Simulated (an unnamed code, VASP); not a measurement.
# Cross-check of Ga12Ge13O44 (amorphous 32Ga2O3-68GeO2 (mol %)) between VASP and the unnamed code, part 3 of 3

Aim: how closely do two programs agree when they are given the same cell, functional and k mesh? Of the first pair: The structure shown is the start of the unnamed-code relaxation below; VASP solves that cell, so the two are compared at the walk's first step.

VASP 6.6.1 and the unnamed code.

So far. Step 3 (VASP: single point, RPBE, start cell, pair 1): The run ends at a pressure of 0.13 GPa, with forces up to 2.5 eV/Å. Step 6 (VASP: single point, RPBE, relaxed atoms in a fixed …): The run ends at a pressure of 0.58 GPa, with forces up to 0.13 eV/Å.

## (8) the unnamed code: single point, RPBE, pair 3

Level of this step: the unnamed code beside VASP: Kohn-Sham DFT, plane waves, RPBE (unnamed code).

A single point takes one fixed geometry, so differences don't come from the geometry; what else differs is listed under the comparison.

The cell is taken from a series of runs on this material, whose earlier steps may have relaxed, scaled, displaced or heated it; both programs get it as it stands.

Input file input.yaml:

```yaml
crystal:
  lattice:
    - [9.38326, 0.0, 0.0]
    - [0.0, 9.38326, 0.0]
    - [0.0, 0.0, 9.38326]
  atoms:
    - { symbol: Ga, position: [0.28911, 0.15055, 0.81541] }
    - { symbol: Ga, position: [0.93283, 0.26449, 0.87061] }
    - { symbol: Ga, position: [0.81848, 0.78097, 0.52337] }
    - { symbol: Ga, position: [0.50357, 0.61887, 0.59682] }
    - { symbol: Ga, position: [0.72029, 0.38691, 0.65351] }
    - { symbol: Ga, position: [0.28095, 0.55471, 0.26923] }
    - { symbol: Ga, position: [0.00201, 0.93413, 0.73482] }
    - { symbol: Ga, position: [0.52231, 0.36288, 0.33989] }
    - { symbol: Ga, position: [0.24021, 0.45433, 0.90306] }
    - { symbol: Ga, position: [0.54417, 0.07404, 0.17491] }
    - { symbol: Ga, position: [0.82985, 0.9137, 0.16626] }
    - { symbol: Ga, position: [0.35414, 0.85099, 0.85734] }
    - { symbol: Ge, position: [0.0787, 0.73472, 0.03444] }
    - { symbol: Ge, position: [0.62986, 0.6771, 0.28138] }
    - { symbol: Ge, position: [0.93192, 0.58384, 0.31873] }
    - { symbol: Ge, position: [0.02375, 0.58097, 0.6877] }
    - { symbol: Ge, position: [0.07261, 0.32867, 0.16281] }
    - { symbol: Ge, position: [0.24838, 0.81951, 0.50192] }
    - { symbol: Ge, position: [0.66263, 0.04332, 0.84894] }
    - { symbol: Ge, position: [0.58168, 0.38745, 0.97648] }
    - { symbol: Ge, position: [0.89721, 0.1311, 0.45842] }
    - { symbol: Ge, position: [0.73745, 0.68701, 0.87434] }
    - { symbol: Ge, position: [0.19228, 0.99737, 0.20519] }
    - { symbol: Ge, position: [0.19969, 0.31901, 0.52044] }
    - { symbol: Ge, position: [0.47854, 0.08795, 0.55041] }
    - { symbol: O, position: [0.90782, 0.42213, 0.7401] }
    - { symbol: O, position: [0.89716, 0.96205, 0.56113] }
    - { symbol: O, position: [0.66461, 0.57735, 0.72416] }
    - { symbol: O, position: [0.07005, 0.18183, 0.53503] }
    - { symbol: O, position: [0.30884, 0.37411, 0.37496] }
    - { symbol: O, position: [0.52013, 0.14793, 0.3742] }
    - { symbol: O, position: [0.88688, 0.74246, 0.74036] }
    - { symbol: O, position: [0.84637, 0.07898, 0.2863] }
    - { symbol: O, position: [0.92168, 0.33124, 0.0556] }
    - { symbol: O, position: [0.15724, 0.91956, 0.37389] }
    - { symbol: O, position: [0.1217, 0.76851, 0.635] }
    - { symbol: O, position: [0.87618, 0.07083, 0.82852] }
    - { symbol: O, position: [0.62878, 0.84442, 0.19439] }
    - { symbol: O, position: [0.87013, 0.7751, 0.3219] }
    - { symbol: O, position: [0.09346, 0.593, 0.87992] }
    - { symbol: O, position: [0.09431, 0.64926, 0.21299] }
    - { symbol: O, position: [0.87682, 0.74532, 0.01922] }
    - { symbol: O, position: [0.27143, 0.75546, 0.01629] }
    - { symbol: O, position: [0.3949, 0.92031, 0.569] }
    - { symbol: O, position: [0.4194, 0.37935, 0.87469] }
    - { symbol: O, position: [0.6874, 0.27974, 0.85013] }
    - { symbol: O, position: [0.92346, 0.60039, 0.51552] }
    - { symbol: O, position: [0.6334, 0.84467, 0.84609] }
    - { symbol: O, position: [0.6561, 0.5614, 0.00232] }
    - { symbol: O, position: [0.55117, 0.28964, 0.14359] }
    - { symbol: O, position: [0.14594, 0.27158, 0.87559] }
    - { symbol: O, position: [0.22785, 0.43245, 0.10652] }
    - { symbol: O, position: [0.32859, 0.66242, 0.44004] }
    - { symbol: O, position: [0.18511, 0.97497, 0.80812] }
    - { symbol: O, position: [0.62575, 0.73379, 0.47423] }
    - { symbol: O, position: [0.04983, 0.92536, 0.09555] }
    - { symbol: O, position: [0.0246, 0.41201, 0.33048] }
    - { symbol: O, position: [0.38339, 0.68557, 0.74378] }
    - { symbol: O, position: [0.63458, 0.07818, 0.654] }
    - { symbol: O, position: [0.75339, 0.52822, 0.27522] }
    - { symbol: O, position: [0.17987, 0.46727, 0.63966] }
    - { symbol: O, position: [0.44798, 0.03918, 0.86961] }
    - { symbol: O, position: [0.14153, 0.17315, 0.2374] }
    - { symbol: O, position: [0.36674, 0.99447, 0.14396] }
    - { symbol: O, position: [0.48375, 0.55505, 0.24173] }
    - { symbol: O, position: [0.69775, 0.0528, 0.04416] }
    - { symbol: O, position: [0.33981, 0.2095, 0.62119] }
    - { symbol: O, position: [0.7827, 0.27241, 0.50099] }
    - { symbol: O, position: [0.55407, 0.43127, 0.52951] }
total_charge: 1
kpoints:
  mp_grid: { grid: [1, 1, 1] }
hamiltonian:
  xc: rpbe
  pseudopotentials: { kind: paw, paw: { folder: soft_1 } }
scf:
  occupations: { method: fermi_dirac, width: 0.01 }
  lower_state_search: "off"
output:
  forces: true
  stress: true
  populations: true
  dos:
    method: { smearing: { sigma: 0.08 } }
    de: 0.1
    projected: { site_lists: { Ga: [Ga], Ge: [Ge], O: [O] } }
  eigenvalues: true
  write_density: true
  write_potential: true
  volumetric_format: npy
magnetization:
  spin_polarized: true
  initial_magnetization: 1
```

On the command line:

```console
> dft run input.yaml --threads 4 --pin off --max-ram 8192MiB --backend cpu --events-out ev --progress --plain --runs-dir out
```

Numbers of over 12 decimals in the logs are rounded to 6 here.

Output:

```text
[...]
Crystal: 69 atoms, lattice volume = 826.154 Å³
Basis set: ecut = 420 eV, 16135 PW (Γ), exchange–correlation on 128×128×128 points (8 copies of the dense FFT grid, shifted against one another)
Bands: 370, of which v1, the nominal top of the filled ones, is band 301 counted from 1 (300 counted from 0)
Symmetry: 1 space group operations
[...]
k-points: 1
[...]
Starting moments: Σ|m| = 1 μB on 69 of 69 sites
[...]
--- Löwdin populations: 69 sites ---
  site symbol       q [e]    m [muB]
     0     Ga     11.8995    -0.0006
     1     Ga     11.8976    -0.0006
     2     Ga     11.8749    -0.0013
     3     Ga     11.8951    -0.0128
     4     Ga     11.9097    -0.0053
     5     Ga     11.9011    -0.0008
     6     Ga     11.9261    -0.0018
     7     Ga     11.8777    -0.0009
[...]
65      O      6.6232     0.0264
    66      O      6.6534     0.0003
    67      O      6.6453     0.0945
    68      O      6.6739     0.0028
  spilling = 0.004241 (of n_electrons = 601.000000)
```

Run time: 50 s. Hardware: 4 threads of Arm Neoverse V1, shared host; peak memory 1.9 GiB.

## (9) VASP: single point, RPBE, pair 3

The same cell, functional, mesh and smearing now go to VASP, with its own data sets.

Input file INCAR:

```
SYSTEM = Ga12Ge13O44
PREC = Accurate
ENCUT = 600
EDIFF = 1E-06
NELM = 200
ISMEAR = -1
SIGMA = 0.01
LREAL = Auto
ALGO = Normal
GGA = RP
NELECT = 601
NBANDS = 352
ISPIN = 2
MAGMOM = 0 0 -0 -0 -0 -0 -0 -0 -0 0 -0 -0 -0 -0 -0 -0 -0 -0 -0 -0 -0 -0 -0 -0 -0 0.02 0.01 0.07 0 0 0 0.01 0.04 0 0 0.07 0 0.02 0.01 0.02 -0 0 0.07 0 0 0 0.01 0.03 0 0 0 -0 0 0 0 0.01 0 0.32 0.01 0 0 0 0.01 0.03 0 0.02 0 0.07 0
LORBIT = 11
LWAVE = .FALSE.
LCHARG = .FALSE.
ISIF = 2
LASPH = .TRUE.
GGA_COMPAT = .FALSE.
NCORE = 2
```

Input file POSCAR:

```
Ga12Ge13O44
1.0
    9.3832600000      0.0000000000      0.0000000000
    0.0000000000      9.3832600000      0.0000000000
    0.0000000000      0.0000000000      9.3832600000
Ga Ge O
12 13 44
Direct
    0.2891100000      0.1505500000      0.8154100000
    0.9328300000      0.2644900000      0.8706100000
    0.8184800000      0.7809700000      0.5233700000
    0.5035700000      0.6188700000      0.5968200000
    0.7202900000      0.3869100000      0.6535100000
    0.2809500000      0.5547100000      0.2692300000
    0.0020100000      0.9341300000      0.7348200000
    0.5223100000      0.3628800000      0.3398900000
    0.2402100000      0.4543300000      0.9030600000
    0.5441700000      0.0740400000      0.1749100000
    0.8298500000      0.9137000000      0.1662600000
    0.3541400000      0.8509900000      0.8573400000
    0.0787000000      0.7347200000      0.0344400000
    0.6298600000      0.6771000000      0.2813800000
    0.9319200000      0.5838400000      0.3187300000
    0.0237500000      0.5809700000      0.6877000000
    0.0726100000      0.3286700000      0.1628100000
    0.2483800000      0.8195100000      0.5019200000
    0.6626300000      0.0433200000      0.8489400000
    0.5816800000      0.3874500000      0.9764800000
    0.8972100000      0.1311000000      0.4584200000
    0.7374500000      0.6870100000      0.8743400000
    0.1922800000      0.9973700000      0.2051900000
    0.1996900000      0.3190100000      0.5204400000
    0.4785400000      0.0879500000      0.5504100000
    0.9078200000      0.4221300000      0.7401000000
    0.8971600000      0.9620500000      0.5611300000
    0.6646100000      0.5773500000      0.7241600000
    0.0700500000      0.1818300000      0.5350300000
    0.3088400000      0.3741100000      0.3749600000
    0.5201300000      0.1479300000      0.3742000000
    0.8868800000      0.7424600000      0.7403600000
    0.8463700000      0.0789800000      0.2863000000
    0.9216800000      0.3312400000      0.0556000000
    0.1572400000      0.9195600000      0.3738900000
    0.1217000000      0.7685100000      0.6350000000
    0.8761800000      0.0708300000      0.8285200000
    0.6287800000      0.8444200000      0.1943900000
    0.8701300000      0.7751000000      0.3219000000
    0.0934600000      0.5930000000      0.8799200000
    0.0943100000      0.6492600000      0.2129900000
    0.8768200000      0.7453200000      0.0192200000
    0.2714300000      0.7554600000      0.0162900000
    0.3949000000      0.9203100000      0.5690000000
    0.4194000000      0.3793500000      0.8746900000
    0.6874000000      0.2797400000      0.8501300000
    0.9234600000      0.6003900000      0.5155200000
    0.6334000000      0.8446700000      0.8460900000
    0.6561000000      0.5614000000      0.0023200000
    0.5511700000      0.2896400000      0.1435900000
    0.1459400000      0.2715800000      0.8755900000
    0.2278500000      0.4324500000      0.1065200000
    0.3285900000      0.6624200000      0.4400400000
    0.1851100000      0.9749700000      0.8081200000
    0.6257500000      0.7337900000      0.4742300000
    0.0498300000      0.9253600000      0.0955500000
    0.0246000000      0.4120100000      0.3304800000
    0.3833900000      0.6855700000      0.7437800000
    0.6345800000      0.0781800000      0.6540000000
    0.7533900000      0.5282200000      0.2752200000
    0.1798700000      0.4672700000      0.6396600000
    0.4479800000      0.0391800000      0.8696100000
    0.1415300000      0.1731500000      0.2374000000
    0.3667400000      0.9944700000      0.1439600000
    0.4837500000      0.5550500000      0.2417300000
    0.6977500000      0.0528000000      0.0441600000
    0.3398100000      0.2095000000      0.6211900000
    0.7827000000      0.2724100000      0.5009900000
    0.5540700000      0.4312700000      0.5295100000
```

Input file KPOINTS:

```
Automatic mesh
0
Gamma
1 1 1
0 0 0
```

PAW data sets: Ga_d, Ge_d and O (PBE family, release 64).

On the command line:

```console
> mpirun -np 8 vasp_gam
```

Output:

```text
[... set-up lines as in an earlier step ...]
 entering main loop
       N       E                     dE             d eps       ncg     rms          rms(c)
DAV:   1     0.203229355034E+05    0.20323E+05   -0.21738E+05  1680   0.484E+03
DAV:   2     0.505690904077E+04   -0.15266E+05   -0.14105E+05  1408   0.137E+03
DAV:   3     0.454321440536E+03   -0.46026E+04   -0.43590E+04  1704   0.449E+02
DAV:   4    -0.370006772332E+03   -0.82433E+03   -0.79385E+03  1656   0.197E+02
DAV:   5    -0.458518152195E+03   -0.88511E+02   -0.86966E+02  2048   0.673E+01BRMIX: very serious problems
 the old and the new charge density differ
 old charge density:   602.00000 new  601.00000
    0.490E+01
DAV:   6    -0.392680745277E+03    0.65837E+02   -0.26601E+02  2304   0.909E+01    0.178E+01
DAV:   7    -0.396072471545E+03   -0.33917E+01   -0.50322E+01  1904   0.185E+01    0.127E+01
DAV:   8    -0.395739783996E+03    0.33269E+00   -0.61872E+00  1888   0.110E+01    0.954E+00
DAV:   9    -0.396070366896E+03   -0.33058E+00   -0.62836E+00  1888   0.651E+00    0.817E+00
[...]
DAV:  26    -0.395830794748E+03   -0.60931E-05   -0.56890E-06  1384   0.774E-03    0.756E-03
DAV:  27    -0.395830795798E+03   -0.10497E-05   -0.64911E-06   928   0.486E-03    0.188E-02
DAV:  28    -0.395830795433E+03    0.36479E-06   -0.22907E-06   872   0.395E-03
   1 F= -.39583080E+03 E0= -.39582718E+03  d E =-.724004E-02  mag=    -1.0000
```

Parts of OUTCAR (step 9):

```text
  FREE ENERGIE OF THE ION-ELECTRON SYSTEM (eV)
  ---------------------------------------------------
  free  energy   TOTEN  =      -395.8307954334 eV

  energy  without entropy=     -395.8235553891  energy(sigma->0) =     -395.82717541

 magnetization (x)
# of ion       s       p       d       tot
------------------------------------------
    1        0.000   0.000  -0.000   0.000
    2        0.000   0.000  -0.000   0.000
    3        0.000   0.000   0.000   0.001
    4        0.004   0.005  -0.001   0.008
    5        0.002   0.002  -0.001   0.002
    6        0.000   0.000  -0.000   0.000
    7        0.001   0.000  -0.000   0.001
    8        0.000   0.000  -0.000   0.000
    9        0.000   0.000  -0.000   0.001
   10        0.001   0.001  -0.001   0.001
   11        0.001   0.001   0.000   0.002
   12        0.004   0.004  -0.002   0.007
   13        0.001   0.002  -0.000   0.002
[...]
--------------------------------------------------
tot          0.010  -0.837  -0.007  -0.834

[... 1 part as in an earlier step ...]
```

The cell is charged against a uniform background.

The run ends at a pressure of -1.61 GPa, with forces up to 0.10 eV/Å.

## (10) Side by side

What differs besides the data sets and the points named for the pairs above, as far as they apply: VASP starts from the moments at which the unnamed code ended; the cutoff is 420 eV in the unnamed code and 600 eV in VASP (PREC = Accurate, projectors in real space); site moments are counted in spheres of each program's own size. Total energies have different zeros and are not compared.

Compared:

```tsv
quantity	unnamed code	VASP	difference
total moment (μB)	-1.00	-1.00	0.00
moment on O58 (μB)	-0.32	-0.31	-0.01
moment on O68 (μB)	-0.07	-0.07	0.00
moment on O43 (μB)	-0.07	-0.07	0.00
moment on O36 (μB)	-0.07	-0.07	0.00
moment on O28 (μB)	-0.07	-0.06	0.00
```

Forces on 7 of the 69 atoms, those with the largest forces and the largest differences (eV/Å; atoms numbered as in POSCAR):

```tsv
atom	unnamed code x, y, z	VASP x, y, z
O30	0.014, 0.011, -0.007	-0.052, -0.032, 0.071
O31	0.002, 0.007, -0.003	-0.017, -0.036, 0.090
O33	0.004, 0.004, -0.009	0.032, 0.037, 0.079
O34	0.006, 0.003, 0.012	0.081, 0.004, 0.065
O53	0.010, -0.001, 0.005	-0.035, 0.083, 0.036
O64	0.016, -0.001, -0.010	-0.084, 0.004, 0.029
O68	0.002, 0.000, -0.006	0.057, -0.071, -0.029
```

The forces differ by 33 meV/Å r.m.s., where the r.m.s. force is 0.008 eV/Å in the unnamed code and 0.033 eV/Å in VASP: the atoms lie near their places of rest in the unnamed code, so a percentage would say little (all taken over all components). Without spin-orbit coupling the overall direction of the spins is arbitrary; the signs of the unnamed code's moments are turned here to match VASP's. The cell carries a charge of +1 e against a uniform background, so its pressure also hangs on how the neutralising background is counted, and in a defect's cell a gap may be the spacing between its levels.

## (11) Outcome

* r.m.s. force difference (single point, RPBE, start cell, pair 1): 5.0 % of the r.m.s. force
* r.m.s. force difference (single point, RPBE, relaxed atoms in a fixed cell, pair 2): 33 meV/Å
* r.m.s. force difference (single point, RPBE, pair 3): 33 meV/Å

What this shows: The r.m.s. force difference is 33 meV/Å (single point, RPBE, pair 3), beyond the 12 meV/Å picked in this series as the mark of a large difference. What causes the difference of the single point, RPBE, start cell, pair 1 pair stays open here. What causes the difference of the single point, RPBE, relaxed atoms in a fixed cell, pair 2 pair stays open here. What causes the difference of the single point, RPBE, pair 3 pair stays open here. Such differences can come from data sets, numerical settings and the points named under the comparisons, not from the functional's error against experiment.

[Lines on the potential files, build, host, timing and source positions are cut from VASP's logs without a mark.]

[Logs are printed without paths, hosts, clocks, repeated set-up lines and the standing remarks that a program may print on its own settings, such as how far it seeks lower states.]

[Hosts, paths, dates, database ids (printed as entryN), source tags and the programs' standing remarks are cut or masked in the printed files.]

[VASP runs that did not converge can be left out without a line of their own.]
